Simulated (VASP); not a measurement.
Input:

```xyz
2
Lattice="0.0000 2.2634 2.2634 2.2634 0.0000 2.2634 2.2634 2.2634 0.0000" Properties=species:S:1:pos:R:3 pbc="T T T"
B      0.0000     0.0000     0.0000
P      1.1317     1.1317     1.1317
```

Calculation: r2SCAN+rVV10, VASP's PBE PAW potentials (set 64) (plane waves; VASP 6.6.1). Run with 520 eV cut-off, 11×11×11 Γ-centred mesh, tetrahedra with Blöchl corrections, potentials B P.

### Question
The job: BP (zinc blende), 2 atoms, r2SCAN+rVV10, static run, 520 eV, 11×11×11 Γ-centred mesh. Roughly how much core time does it take on a busy server core?

### Answer
About 60 core-seconds (one run on a shared machine, a rough figure). It had 56 irreducible k-points, 8 bands, up to 635 plane waves and 20 electronic steps.

The compound is BP in the zinc blende structure. It was relaxed first.
